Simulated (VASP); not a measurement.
Computed with PBE GGA, VASP's PBE PAW potentials (set 64) (plane waves; VASP 6.6.1).

VASP ran on this input.

### POSCAR
```
NaI
1.0
  0.0000000000   3.2403642364   3.2403642364
  3.2566474738  -0.0162832374   3.2566474738
  3.2566474738   3.2566474738  -0.0162832374
Na I
1 1
Cart
  0.0000000000   0.0000000000   0.0000000000
  3.2566474738   3.2403642364   3.2403642364
```

### INCAR
```
SYSTEM = NaI
PREC = Accurate
ENCUT = 480
EDIFF = 1E-7
NELM = 100
ALGO = Normal
LREAL = .FALSE.
LASPH = .TRUE.
ISMEAR = 0
SIGMA = 0.05
GGA = PE
LMAXMIX = 4
LWAVE = .FALSE.
LCHARG = .FALSE.
ISIF = 2
```

### KPOINTS
```
Automatic mesh
0
Gamma
6 6 6
0 0 0
```

POTCAR, in this order: Na_pv I (PBE.64 set). Program: vasp_std.

Question: What will the output report for the number of irreducible k-points (NKPTS), number of bands (NBANDS), largest plane-wave count, number of space-group operations, FFT grid (NGX, NGY, NGZ)?

Answer: 
```yaml
number of irreducible k-points (NKPTS): 46
number of bands (NBANDS): 11
largest_plane_wave_count: 1668
number_of_space_group_operations: 8
FFT grid (NGX, NGY, NGZ): 36 × 36 × 36
```

The compound is NaI in the rock salt structure. This cell was strained or had an atom moved on purpose.
